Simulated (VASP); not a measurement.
# Ti3Cd (Pm-3m) in VASP: single point with r2SCAN

Aim: the single point of Ti3Cd with r2SCAN.

All numbers are computed with VASP 6.6.1; they aren't measurements. Logs are shortened: lines on timing, memory, paths and dates and some standing lists are left out, and cuts for length are marked.

### Step 1. The cell of the first run

It takes space group Pm-3m (No. 221, cubic). The conventional cell has a = 4.189 Å, b = 4.189 Å, c = 4.189 Å, α = 90.00°, β = 90.00°, γ = 90.00°. Within 3.9 Å of Ti (site symmetry 4/mmm) lie 8 Ti at 2.96 Å and 4 Cd at 2.96 Å. Cd (site symmetry m-3m) has 12 Ti at 2.96 Å within 3.9 Å.

### Step 2. Single point, r2SCAN

Contents of POSCAR:

```
Ti3Cd
1.0
    4.1894530000      0.0000000000      0.0000000000
    0.0000000000      4.1894530000      0.0000000000
    0.0000000000      0.0000000000      4.1894530000
Ti Cd
3 1
Direct
    0.0000000000      0.5000000000      0.5000000000
    0.5000000000      0.0000000000      0.5000000000
    0.5000000000      0.5000000000      0.0000000000
    0.0000000000      0.0000000000      0.0000000000
```

Contents of INCAR.step1:

```
PREC = Accurate
ENCUT = 550
ISMEAR = -1
SIGMA = 0.1
LREAL = F
LASPH = T
NELM = 120
NBANDS = 32
GGA = PE
ALGO = Normal
EDIFF = 1E-5
LWAVE = T
LCHARG = F
GGA_COMPAT = F
```

Contents of INCAR.step2:

```
PREC = Accurate
ENCUT = 550
EDIFF = 1E-6
ISMEAR = -1
SIGMA = 0.1
LREAL = F
LASPH = T
NELM = 120
ALGO = Normal
ISIF = 2
LWAVE = F
LCHARG = F
METAGGA = R2SCAN
LMIXTAU = T
NBANDS = 32
ISTART = 1
GGA_COMPAT = F
```

Contents of KPOINTS:

```
Automatic mesh
0
Gamma
  8 8 8
```

Potentials or basis: VASP PAW PBE potentials, release 64 (Ti_sv, Cd).

Started as:

```console
> cat potpaw_PBE.64/Ti_sv/POTCAR potpaw_PBE.64/Cd/POTCAR > POTCAR
> cp INCAR.step1 INCAR
> mpirun -np 1 vasp_std > vasp.out
> cp INCAR.step2 INCAR
> mpirun -np 1 vasp_std > vasp.out
```

OUTCAR:

```text
PREC = Accurate
   ENCUT = 550
   EDIFF = 1E-6
   ISMEAR = -1
   LREAL = F
   LASPH = T
   NELM = 120
   ISIF = 2
   METAGGA = R2SCAN
   ISTART = 1

 ion  position               nearest neighbor table
   1  0.000  0.500  0.500-   4 2.96   4 2.96   4 2.96   4 2.96
   2  0.500  0.000  0.500-   4 2.96   4 2.96   4 2.96   4 2.96
   3  0.500  0.500  0.000-   4 2.96   4 2.96   4 2.96   4 2.96
   4  0.000  0.000  0.000-   1 2.96   2 2.96   3 2.96   1 2.96   2 2.96   1 2.96   3 2.96   1 2.96
                             2 2.96   3 2.96   2 2.96   3 2.96

  LATTYP: Found a simple cubic cell.
 ALAT       =     4.1894530000

  Lattice vectors:

 A1 = (   4.1894530000,   0.0000000000,   0.0000000000)
 A2 = (   0.0000000000,   4.1894530000,   0.0000000000)
 A3 = (   0.0000000000,   0.0000000000,   4.1894530000)

Analysis of symmetry for initial positions (statically):
=====================================================================
 Subroutine PRICEL returns:
 Original cell was already a primitive cell.

 Routine SETGRP: Setting up the symmetry group for a
 simple cubic supercell.

 Subroutine GETGRP returns: Found 48 space group operations
 (whereof 48 operations were pure point group operations)
 out of a pool of 48 trial point group operations.

The static configuration has the point symmetry O_h .

Analysis of symmetry for dynamics (positions and initial velocities):
=====================================================================
 Subroutine PRICEL returns:
 Original cell was already a primitive cell.

 Routine SETGRP: Setting up the symmetry group for a
 simple cubic supercell.

 Subroutine GETGRP returns: Found 48 space group operations
 (whereof 48 operations were pure point group operations)
 out of a pool of 48 trial point group operations.

The dynamic configuration has the point symmetry O_h .

 Subroutine INISYM returns: Found 48 space group operations
 (whereof 48 operations are pure point group operations),
 and found     1 'primitive' translations

----------------------------------------------------------------------------------------

                                     Primitive cell

  volume of cell :      73.5313

  direct lattice vectors                    reciprocal lattice vectors
     4.189453000  0.000000000  0.000000000     0.238694646  0.000000000  0.000000000
     0.000000000  4.189453000  0.000000000     0.000000000  0.238694646  0.000000000
     0.000000000  0.000000000  4.189453000     0.000000000  0.000000000  0.238694646

  length of vectors
     4.189453000  4.189453000  4.189453000     0.238694646  0.238694646  0.238694646

  position of ions in fractional coordinates (direct lattice)
     0.000000000  0.500000000  0.500000000
     0.500000000  0.000000000  0.500000000
     0.500000000  0.500000000  0.000000000
     0.000000000  0.000000000  0.000000000

  ion indices of the primitive-cell ions
   primitive index   ion index
                 1           1
                 2           2
                 3           3
                 4           4

----------------------------------------------------------------------------------------

 KPOINTS: Automatic mesh

Automatic generation of k-mesh.
 Grid dimensions read from file:
 generate k-points for:    8    8    8

 Generating k-lattice:

  Cartesian coordinates                     Fractional coordinates (reciprocal lattice)
     0.029836831  0.000000000  0.000000000     0.125000000  0.000000000  0.000000000
     0.000000000  0.029836831  0.000000000     0.000000000  0.125000000  0.000000000
     0.000000000  0.000000000  0.029836831     0.000000000  0.000000000  0.125000000

  Length of vectors
     0.029836831  0.029836831  0.029836831

  Shift w.r.t. Gamma in fractional coordinates (k-lattice)
     0.000000000  0.000000000  0.000000000

 Subroutine IBZKPT returns following result:
 ===========================================

 Found     35 irreducible k-points:

 Following reciprocal coordinates:
            Coordinates               Weight
  0.000000  0.000000  0.000000      1.000000
  0.125000  0.000000  0.000000      6.000000
  0.250000  0.000000  0.000000      6.000000
  0.375000  0.000000  0.000000      6.000000
  0.500000  0.000000  0.000000      3.000000
  0.125000  0.125000  0.000000     12.000000
[... 16 lines left out ...]
  0.375000  0.375000  0.125000     24.000000
  0.500000  0.375000  0.125000     24.000000
 [... further k-points ...]
   k-points           NKPTS =     35   k-points in BZ     NKDIM =     35   number of bands    NBANDS=     32
   number of dos      NEDOS =    301   number of ions     NIONS =      4
   total plane-waves  NPLWV =  32768
   dimension x,y,z NGX =    32 NGY =   32 NGZ =   32
   dimension x,y,z NGXF=    64 NGYF=   64 NGZF=   64
   ions per type =               3   1
   NGX,Y,Z   is equivalent  to a cutoff of  12.70, 12.70, 12.70 a.u.
   NGXF,Y,Z  is equivalent  to a cutoff of  25.40, 25.40, 25.40 a.u.
 SYSTEM =  unknown system
   PREC   = accura    normal or accurate (medium, high low for compatibility)
   ISTART =      1    job   : 0-new  1-cont  2-samecut
   ICHARG =      0    charge: 1-file 2-atom 10-const
   ISPIN  =      1    spin polarized calculation?
   LNONCOLLINEAR =      F non collinear calculations
   LSORBIT =      F    spin-orbit coupling
   LASPH  =      T    aspherical Exc in radial PAW
   ENCUT  =  550.0 eV  40.42 Ry    6.36 a.u.   8.01  8.01  8.01*2*pi/ulx,y,z
   NELM   =    120;   NELMIN=  2; NELMDL=  0     # of ELM steps
   EDIFF  = 0.1E-05   stopping-criterion for ELM
   LREAL  =      F    real-space projection
   EDIFFG = 0.1E-04   stopping-criterion for IOM
   NSW    =      0    number of steps for IOM
   IBRION =     -1    ionic relax: 0-MD 1-quasi-New 2-CG
   NFREE  =      0    steps in history (QN), initial steepest desc. (CG)
   ISIF   =      2    stress and relaxation
   ISYM   =      2    0-nonsym 1-usesym 2-fastsym
   POTIM  = 0.5000    time-step for ionic-motion
   TEBEG  =    0.0;   TEEND  =   0.0 temperature during run
   PSTRESS=    0.0 pullay stress
   NELECT =      48.0000    total number of electrons
   NUPDOWN=      -1.0000    fix difference up-down
   EMIN   =  10.00;   EMAX   =-10.00  energy-range for DOS
   EFERMI =   0.00;   METHOD = LEGACY
   ISMEAR =    -1;   SIGMA  =   0.10  broadening in eV -4-tet -1-fermi 0-gaus
   EFERMI_NEDOS =   21; number of points for ismear=-14 and -15
   IALGO  =     38    algorithm
   IMIX   =      4    mixing-type and parameters
     AMIX     =   0.40;   BMIX     =  1.00
     AMIX_MAG =   1.60;   BMIX_MAG =  1.00
  volume/ion in A,a.u.               =      18.38       124.05
  Fermi-wavevector in a.u.,A,eV,Ry     =   1.420140  2.683676 27.440209  2.016798
  Thomas-Fermi vector in A             =   2.541087
   LORBIT       =      0    0 simple, 1 ext, 2 COOP (PROOUT), +10 PAW based schemes
   METAGGA = R2SCAN    functional components
   LHFCALC =     F    Hartree Fock is set to
   AEXX    =    0.0000 exact exchange contribution
   IVDW    =     0    specifies the selected vdW correction
   LEPSILON=     F    determine dielectric tensor
   LRPA    =     F    only Hartree local field effects (RPA)
 non-spin polarized calculation
  energy-cutoff  :      550.00
  volume of cell :       73.53
 maximum number of plane-waves:      2192
   NGX = 17   NGY = 17   NGZ = 17

 number of electron      47.9999999 magnetization

 Free energy of the ion-electron system (eV)
  ---------------------------------------------------
  ext. energy  EPLUGINS =         0.00000000
  ---------------------------------------------------
  free energy    TOTEN  =       -58.86940331 eV

  energy without entropy =      -58.70268101  energy(sigma->0) =      -58.78604216

 E-fermi :   6.5711     XC(G=0): -12.3327

 val. band max:        6.5667000185   @ k =   0.3750   0.1250   0.0000
 cond. band min:       6.5932094490   @ k =   0.5000   0.3750   0.1250
 fundamental gap:      0.0265094305
 Fermi energy:         6.5711333949

 k-point     1 :       0.0000    0.0000    0.0000
  band No.  band energies     occupation
      1     -52.6258      2.00000
      2     -52.5247      2.00000
      3     -52.5247      2.00000
      4     -27.9718      2.00000
      5     -27.9718      2.00000
      6     -27.9718      2.00000
[... 24 lines left out ...]
     31       9.6356      0.00000
     32       9.6356      0.00000

 k-point     2 :       0.1250    0.0000    0.0000
  band No.  band energies     occupation
      1     -52.6224      2.00000
      2     -52.5280      2.00000
      3     -52.5246      2.00000
      4     -27.9637      2.00000
      5     -27.9637      2.00000
      6     -27.9606      2.00000
[... 24 lines left out ...]
     31       9.5060      0.00000
     32       9.6271      0.00000

 k-point     3 :       0.2500    0.0000    0.0000
  band No.  band energies     occupation
      1     -52.6129      2.00000
      2     -52.5375      2.00000
      3     -52.5245      2.00000
      4     -27.9417      2.00000
      5     -27.9417      2.00000
      6     -27.9295      2.00000
[... 24 lines left out ...]
     31       9.1225      0.00000
     32       9.4717      0.00000

 k-point     4 :       0.3750    0.0000    0.0000
  band No.  band energies     occupation
      1     -52.5999      2.00000
      2     -52.5503      2.00000
      3     -52.5244      2.00000
      4     -27.9138      2.00000
      5     -27.9137      2.00000
      6     -27.8889      2.00000
[... 654 lines left out ...]
     31       8.8084      0.00000
     32       9.1476      0.00000

 k-point    23 :       0.3750    0.3750    0.1250
  band No.  band energies     occupation
      1     -52.5775      2.00000
      2     -52.5530      2.00000
      3     -52.5434      2.00000
      4     -27.9784      2.00000
      5     -27.9186      2.00000
      6     -27.8860      2.00000
[... 24 lines left out ...]
     31       8.8517      0.00000
     32       9.0819      0.00000

 k-point    24 :       0.5000    0.3750    0.1250
  band No.  band energies     occupation
      1     -52.5699      2.00000
      2     -52.5579      2.00000
      3     -52.5460      2.00000
      4     -27.9845      2.00000
      5     -27.9124      2.00000
      6     -27.8896      2.00000
[... 24 lines left out ...]
     31       8.8863      0.00000
     32       9.0039      0.00000

 [... further k-points ...]

------------------------ aborting loop because EDIFF is reached ----------------------------------------

  FORCE on cell =-STRESS in cart. coord.  units (eV):
  Direction    XX          YY          ZZ          XY          YZ          ZX
  --------------------------------------------------------------------------------------
  -------------------------------------------------------------------------------------
  Total       -1.5607216     -1.5607216     -1.5607216     -0.0000000     -0.0000000     -0.0000000
  in kB      -34.0066668    -34.0066668    -34.0066668     -0.0000000     -0.0000000     -0.0000000
  external PRESSURE =     -34.0066668 kB  Pullay stress =       0.0000000 kB

 VOLUME and BASIS-vectors are now :
 -----------------------------------------------------------------------------
  energy-cutoff  :      550.00
  volume of cell :       73.53
      direct lattice vectors                 reciprocal lattice vectors
     4.189453000  0.000000000  0.000000000     0.238694646  0.000000000  0.000000000
     0.000000000  4.189453000  0.000000000     0.000000000  0.238694646  0.000000000
     0.000000000  0.000000000  4.189453000     0.000000000  0.000000000  0.238694646

 POSITION                                       TOTAL-FORCE (eV/Angst)
 -----------------------------------------------------------------------------------
      0.00000      2.09473      2.09473         0.000000      0.000000      0.000000
      2.09473      0.00000      2.09473         0.000000      0.000000      0.000000
      2.09473      2.09473      0.00000         0.000000      0.000000      0.000000
      0.00000      0.00000      0.00000         0.000000      0.000000      0.000000
 -----------------------------------------------------------------------------------
    total drift:                                0.000000     -0.000000     -0.000000

  FREE ENERGIE OF THE ION-ELECTRON SYSTEM (eV)
  ---------------------------------------------------
  free  energy   TOTEN  =       -58.8694033057 eV

  energy  without entropy=      -58.7026810053  energy(sigma->0) =      -58.78604216
```

It took 5.6 min on 1 thread of AMD EPYC 7R43 (Zen 3), shared host; peak memory 0.2 GiB.

Results:

| Quantity | Value |
| --- | --- |
| Free energy | -58.8694 eV |
| Pressure | -3.4 GPa |
| Band gap on the k mesh | zero (bands 24 and 25 overlap by 0.51 eV) |

Levels at points of the mesh, in eV from the Fermi level:
| k point | band 21 | band 22 | band 23 | band 24 | band 25 | band 26 | band 27 | band 28 |
| --- | --- | --- | --- | --- | --- | --- | --- | --- |
| (0.00, 0.00, 0.00) | -0.73 | -0.73 | -0.73 | -0.73 | 1.61 | 1.61 | 1.61 | 2.01 |
| (0.50, 0.00, 0.00) | -0.88 | -0.88 | -0.54 | 0.38 | 0.61 | 0.61 | 1.13 | 1.58 |
| (0.50, 0.50, 0.00) | -1.53 | -0.94 | -0.36 | -0.02 | -0.02 | 0.85 | 0.85 | 1.69 |
| (0.50, 0.50, 0.50) | -1.48 | -0.73 | -0.73 | -0.73 | 0.40 | 0.79 | 0.79 | 0.79 |

Caveat: the cell stands under tension; the PAW data sets were made with another functional, which shifts forces and pressure a little.

The gap in the log of VASP goes by the Fermi energy; the results here count the filled bands.